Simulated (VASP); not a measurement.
Method: RPBE GGA, VASP's PBE PAW potentials (set 64) (plane waves; VASP).

The input files of a VASP run:

**POSCAR**
```
WC
2.8588430
  0.5134843677  -0.8893810406   0.0000000000
  0.5134843677   0.8893810406   0.0000000000
  0.0000000000   0.0000000000   1.0000001511
W C
1 1
Cartesian
  0.0000000000   0.0000000000   0.0000000000
  0.5134843677   0.2964609398   0.5000000756
```

**INCAR**
```
ICHARG = 11
SIGMA = 0.05
EDIFF = 1E-7   # SCF stop (eV)
LWAVE = .False.
ENCUT = 520   # plane-wave cut-off (eV)
PREC = Accurate
NELM = 100
LORBIT = 11
ISMEAR = 0   # Gaussian
SYSTEM = WC
LREAL = .False.   # projection in real space or not
LMAXMIX = 6
GGA = RP
ALGO = Normal   # blocked Davidson
LCHARG = .False.
LASPH = .True.   # aspherical one-centre terms
```

File KPOINTS:
```
k-points along high-symmetry lines
10
Line-mode
Reciprocal
  0.000000   0.000000   0.000000 ! GAMMA
  0.500000  -0.000000   0.000000 ! M

  0.500000  -0.000000   0.000000 ! M
  0.333333   0.333333   0.000000 ! K

  0.333333   0.333333   0.000000 ! K
  0.000000   0.000000   0.000000 ! GAMMA

  0.000000   0.000000   0.000000 ! GAMMA
  0.000000   0.000000   0.500000 ! A

  0.000000   0.000000   0.500000 ! A
  0.500000  -0.000000   0.500000 ! L

  0.500000  -0.000000   0.500000 ! L
  0.333333   0.333333   0.500000 ! H

  0.333333   0.333333   0.500000 ! H
  0.000000   0.000000   0.500000 ! A

  0.500000  -0.000000   0.500000 ! L
  0.500000  -0.000000   0.000000 ! M

  0.333333   0.333333   0.500000 ! H
  0.333333   0.333333   0.000000 ! K
```

POTCAR, in this order: W_sv C (PBE.64 set). Program: vasp_std. Read from the step before: CHGCAR.

Output

**OSZICAR**
```
       N       E                     dE             d eps       ncg     rms          rms(c)
DAV:   1     0.115017709220E+03    0.11502E+03   -0.10042E+04  2340   0.155E+03
DAV:   2    -0.167772925279E+02   -0.13180E+03   -0.12840E+03  2635   0.381E+02
DAV:   3    -0.204180574863E+02   -0.36408E+01   -0.35631E+01  2829   0.585E+01
DAV:   4    -0.204623040567E+02   -0.44247E-01   -0.44141E-01  2635   0.616E+00
DAV:   5    -0.204626809032E+02   -0.37685E-03   -0.37678E-03  2745   0.620E-01
DAV:   6    -0.204626870105E+02   -0.61073E-05   -0.61076E-05  2661   0.819E-02
DAV:   7    -0.204626871462E+02   -0.13570E-06   -0.13570E-06  2807   0.117E-02
DAV:   8    -0.204626871507E+02   -0.44779E-08   -0.33021E-08  1797   0.188E-03
   1 F= -.20462687E+02 E0= -.20461953E+02  d E =-.146833E-02
```

### OUTCAR
```
 val. band max:       11.0021230627   @ k =   0.5000   0.0000   0.5000

 cond. band min:      11.0349063992   @ k =   0.0000   0.0000   0.1667



 k-point     1 :       0.0000    0.0000    0.0000
  band No.  band energies     occupation
      1     -63.3265      2.00000
      2     -27.2943      2.00000
      3     -27.2130      2.00000
      4     -27.2130      2.00000
      5      -3.5063      2.00000
      6       6.6207      2.00000
      7       7.5433      2.00000
      8       7.5433      2.00000
      9      10.8863      1.99971
     10      13.8906      0.00000
     11      13.8906      0.00000
     12      16.2727      0.00000
     13      16.2728      0.00000

 k-point     2 :       0.0556    0.0000    0.0000
  band No.  band energies     occupation
      1     -63.3250      2.00000
      2     -27.2914      2.00000
      3     -27.2361      2.00000
      4     -27.2182      2.00000
      5      -3.4281      2.00000
      6       6.6489      2.00000
      7       7.4248      2.00000
      8       7.6163      2.00000
      9      10.6360      2.00000
     10      13.8625      0.00000
     11      14.1691      0.00000
     12      16.0945      0.00000
     13      16.2150      0.00000

 k-point     3 :       0.1111    0.0000    0.0000
  band No.  band energies     occupation
      1     -63.3206      2.00000
      2     -27.3021      2.00000
      3     -27.2829      2.00000
      4     -27.2333      2.00000
      5      -3.1994      2.00000
      6       6.6098      2.00000
      7       7.2340      2.00000
      8       7.8297      2.00000
      9      10.0764      2.00000
     10      13.7828      0.00000
     11      14.8033      0.00000
     12      15.6479      0.00000
     13      16.0575      0.00000

 k-point     4 :       0.1667    0.0000    0.0000
  band No.  band energies     occupation
      1     -63.3139      2.00000
      2     -27.4021      2.00000
      3     -27.2699      2.00000
      4     -27.2563      2.00000
...
```

The density is held fixed in this step, so its total energy and stress have no physical meaning. Unless said otherwise, spin-orbit coupling is left out, though it shifts the bands of the heavy elements here.

The compound is WC in the wc structure. It was relaxed first. It is a metal at this level: the "val. band max" and "cond. band min" in the output are only the sampled levels next to the Fermi level, not the edges of a gap.
